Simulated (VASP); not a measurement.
# CrN (Pm-3m) in VASP: a series of runs

The runs below take CrN through single point, with PBEsol+U.

Everything below comes from runs of VASP 6.6.1. Logs are shortened: lines on timing, memory, paths and dates and some standing lists are left out, and cuts for length are marked.

## 1. Starting point

Symmetry: Pm-3m, No. 221, cubic system. The conventional cell has a = 2.606 Å, b = 2.606 Å, c = 2.606 Å, α = 90.00°, β = 90.00°, γ = 90.00°. Cr (site symmetry m-3m) is surrounded by 8 N at 2.26 Å. Around N (site symmetry m-3m) lie 8 Cr at 2.26 Å.

The cell comes from a database or a generator and needn't be the stable form of this composition.

## 2. Single point, PBEsol+U, collinear spin, random start

INCAR reads:

```
ALGO = Normal
EDIFF = 1E-6
ENCUT = 520
GGA = PS
ISIF = 2
ISMEAR = 0
ISPIN = 2
LASPH = T
LCHARG = T
LDAU = T
LDAUJ = 0 0
LDAUL = 2 -1
LDAUPRINT = 1
LDAUTYPE = 2
LDAUU = 4 0
LELF = T
LMAXMIX = 4
LORBIT = 11
LREAL = F
LVHAR = T
LWAVE = F
MAGMOM = 2.34 0
NBANDS = 20
NELM = 120
PREC = Accurate
SIGMA = 0.05
```

KPOINTS reads:

```
k-points
0
Gamma
  7 7 7
```

POSCAR reads:

```
CrN
1.0
    2.6064777300      0.0000000000      0.0000000000
    0.0000000000      2.6064777300      0.0000000000
    0.0000000000      0.0000000000      2.6064777300
Cr N
1 1
Direct
    0.0000000000      0.0000000000      0.0000000000
    0.5000000000      0.5000000000      0.5000000000
```

Potentials or basis: VASP PAW PBE potentials, release 64 (Cr_pv, N).

Command:

```
cat potpaw_PBE.64/Cr_pv/POTCAR potpaw_PBE.64/N/POTCAR > POTCAR
mpirun -np 1 vasp_std > vasp.out
```

OUTCAR:

```text
EDIFF = 1E-6
   ENCUT = 520
   GGA = PS
   ISIF = 2
   ISMEAR = 0
   ISPIN = 2
   LASPH = T
   LORBIT = 11
   LREAL = F
   NELM = 120
   PREC = Accurate

 ion  position               nearest neighbor table
   1  0.000  0.000  0.000-   2 2.26   2 2.26   2 2.26   2 2.26   2 2.26   2 2.26   2 2.26   2 2.26

   2  0.500  0.500  0.500-   1 2.26   1 2.26   1 2.26   1 2.26   1 2.26   1 2.26   1 2.26   1 2.26

  LATTYP: Found a simple cubic cell.
 ALAT       =     2.6064777300

  Lattice vectors:

 A1 = (   2.6064777300,   0.0000000000,   0.0000000000)
 A2 = (   0.0000000000,   2.6064777300,   0.0000000000)
 A3 = (   0.0000000000,   0.0000000000,   2.6064777300)

Analysis of symmetry for initial positions (statically):
=====================================================================
 Subroutine PRICEL returns:
 Original cell was already a primitive cell.

 Routine SETGRP: Setting up the symmetry group for a
 simple cubic supercell.

 Subroutine GETGRP returns: Found 48 space group operations
 (whereof 48 operations were pure point group operations)
 out of a pool of 48 trial point group operations.

The static configuration has the point symmetry O_h .

Analysis of symmetry for dynamics (positions and initial velocities):
=====================================================================
 Subroutine PRICEL returns:
 Original cell was already a primitive cell.

 Routine SETGRP: Setting up the symmetry group for a
 simple cubic supercell.

 Subroutine GETGRP returns: Found 48 space group operations
 (whereof 48 operations were pure point group operations)
 out of a pool of 48 trial point group operations.

The dynamic configuration has the point symmetry O_h .

Analysis of structural, dynamic, and magnetic symmetry:
=====================================================================
 Subroutine PRICEL returns:
 Original cell was already a primitive cell.

 Routine SETGRP: Setting up the symmetry group for a
 simple cubic supercell.
[... 171 lines left out ...]
  o =  0.1118  v =  0.0000  0.0000  0.0000  0.0000  0.0000 -0.0007  0.5282  0.0000 -0.8491 -0.0000      0.0000  0.0000  0.0000  0.0000  0.0000  0.0000  0.0000  0.0000  0.0000  0.0000
  o =  0.6921  v =  1.0000  0.0000  0.0000  0.0000  0.0000  0.0000  0.0000  0.0000  0.0000  0.0000      0.0000  0.0000  0.0000  0.0000  0.0000  0.0000  0.0000  0.0000  0.0000  0.0000
  o =  0.6921  v =  0.0000  0.9181  0.0000  0.3963 -0.0000  0.0000  0.0000  0.0000  0.0000  0.0000      0.0000  0.0000  0.0000  0.0000  0.0000  0.0000  0.0000  0.0000  0.0000  0.0000
  o =  0.6921  v =  0.0000 -0.3963  0.0000  0.9181 -0.0000  0.0000  0.0000  0.0000  0.0000  0.0000      0.0000  0.0000  0.0000  0.0000  0.0000  0.0000  0.0000  0.0000  0.0000  0.0000
  o =  0.8798  v =  0.0000 -0.0000  1.0000 -0.0000 -0.0003  0.0000  0.0000  0.0000  0.0000  0.0000      0.0000  0.0000  0.0000  0.0000  0.0000  0.0000  0.0000  0.0000  0.0000  0.0000
  o =  0.8798  v =  0.0000  0.0000 -0.0003 -0.0000 -1.0000  0.0000  0.0000  0.0000  0.0000  0.0000      0.0000  0.0000  0.0000  0.0000  0.0000  0.0000  0.0000  0.0000  0.0000  0.0000

 number of electron      17.0000004 magnetization       2.9998011

 Free energy of the ion-electron system (eV)
  ---------------------------------------------------
  ext. energy  EPLUGINS =         0.00000000
  ---------------------------------------------------
  free energy    TOTEN  =       -15.05579074 eV

  energy without entropy =      -15.05534850  energy(sigma->0) =      -15.05556962

 E-fermi :  10.0664     XC(G=0): -13.5738

 val. band max:        9.9356184985   @ k =   0.2857   0.1429   0.1429
 cond. band min:      10.1276257732   @ k =   0.4286   0.2857   0.1429
 fundamental gap:      0.1920072747
 Fermi energy:        10.0664236159

 spin component 1

 k-point     1 :       0.0000    0.0000    0.0000
  band No.  band energies     occupation
      1     -33.8402      1.00000
      2     -33.8402      1.00000
      3     -33.8402      1.00000
      4      -6.6143      1.00000
      5       4.8215      1.00000
      6       4.8216      1.00000
[... 436 lines left out ...]
      6       3.0381      1.00000
[... 12 lines left out ...]
     19      34.0925      0.00000
     20      34.2695      0.00000
 Fermi energy:        10.0664236159

 spin component 2

 k-point     1 :       0.0000    0.0000    0.0000
  band No.  band energies     occupation
      1     -30.3727      1.00000
      2     -30.3727      1.00000
      3     -30.3727      1.00000
      4      -6.9863      1.00000
      5       8.9522      1.00000
      6       8.9522      1.00000
[... 449 lines left out ...]
     19      35.2098      0.00000
     20      35.6645      0.00000

------------------------ aborting loop because EDIFF is reached ----------------------------------------

  FORCE on cell =-STRESS in cart. coord.  units (eV):
  Direction    XX          YY          ZZ          XY          YZ          ZX
  --------------------------------------------------------------------------------------
  -------------------------------------------------------------------------------------
  Total        1.3147793      1.3147793      1.3147793     -0.0000000     -0.0000000     -0.0000000
  in kB      118.9601150    118.9601150    118.9601150     -0.0000000     -0.0000000     -0.0000000
  external PRESSURE =     118.9601150 kB  Pullay stress =       0.0000000 kB

 VOLUME and BASIS-vectors are now :
 -----------------------------------------------------------------------------
  energy-cutoff  :      520.00
  volume of cell :       17.71
      direct lattice vectors                 reciprocal lattice vectors
     2.606477730  0.000000000  0.000000000     0.383659522  0.000000000  0.000000000
     0.000000000  2.606477730  0.000000000     0.000000000  0.383659522  0.000000000
     0.000000000  0.000000000  2.606477730     0.000000000  0.000000000  0.383659522

 POSITION                                       TOTAL-FORCE (eV/Angst)
 -----------------------------------------------------------------------------------
      0.00000      0.00000      0.00000         0.000000      0.000000      0.000000
      1.30324      1.30324      1.30324         0.000000      0.000000      0.000000
 -----------------------------------------------------------------------------------
    total drift:                                0.000000      0.000000      0.000000

  FREE ENERGIE OF THE ION-ELECTRON SYSTEM (eV)
  ---------------------------------------------------
  free  energy   TOTEN  =       -15.0557907352 eV

  energy  without entropy=      -15.0553485010  energy(sigma->0) =      -15.05556962

 total charge

# of ion       s       p       d       tot
------------------------------------------
    1        0.266   6.287   4.200  10.753
    2        1.276   2.348   0.000   3.624
--------------------------------------------------
tot          1.542   8.635   4.200  14.377

 magnetization (x)

# of ion       s       p       d       tot
------------------------------------------
    1        0.036   0.045   3.430   3.511
    2       -0.006  -0.505   0.000  -0.511
--------------------------------------------------
tot          0.030  -0.460   3.430   3.000
```

stdout:

```text
POSCAR found type information on POSCAR CrN
 POSCAR found :  2 types and       2 ions
 scaLAPACK will be used
 -----------------------------------------------------------------------------
|                                                                             |
|                                                                             |
|     You enforced a specific xc type in the INCAR file but a different       |
|     I HOPE YOU KNOW WHAT YOU ARE DOING!                                     |
|                                                                             |
 -----------------------------------------------------------------------------

 LDA part: xc-table for (Slater+PW92), standard interpolation
 POSCAR, INCAR and KPOINTS ok, starting setup
 FFT: planning ... GRIDC
 FFT: planning ... GRID_SOFT
 FFT: planning ... GRID
 WAVECAR not read
 entering main loop
```

Wall time 24 s (1 thread of Intel Xeon 6975P-C (Granite Rapids), shared host); peak memory 0.13 GiB.

Results:

```yaml
Free_energy: -15.0558 eV
Pressure: 11.9 GPa
Band_gap_on_the_k_mesh: none (metal or under the smearing width)
Net_moment: 3.00 μB per cell
Site_moments: Cr +3.51; N -0.51 μB
Valence_electrons_inside_the_program's_atomic_spheres: Cr 10.75; N 3.62
```

Levels at points of the mesh, in eV from the Fermi level:
Spin up:
| k point | band 7 | band 8 | band 9 | band 10 | band 11 | band 12 | band 13 | band 14 |
| --- | --- | --- | --- | --- | --- | --- | --- | --- |
| (0.00, 0.00, 0.00) | -0.57 | -0.57 | -0.57 | -0.31 | -0.31 | -0.31 | 5.65 | 5.87 |
Spin down:
| k point | band 5 | band 6 | band 7 | band 8 | band 9 | band 10 |
| --- | --- | --- | --- | --- | --- | --- |
| (0.00, 0.00, 0.00) | -1.11 | -1.11 | -1.11 | 0.85 | 0.85 | 4.84 |

Eigenvalues of the final occupation matrices:
```tsv
site	spin	trace	eigenvalues
site 1 d	1	3.84	0.69 0.69 0.69 0.88 0.88
site 1 d	2	0.39	0.03 0.03 0.11 0.11 0.11
```

Caveat: the PAW data sets were made with another functional, which shifts forces and pressure a little; a cell with one magnetic atom can't hold antiferromagnetic order, which such compounds often take. The state reached can hang on the start; a lower one may exist.

[end of part 1 of 2]
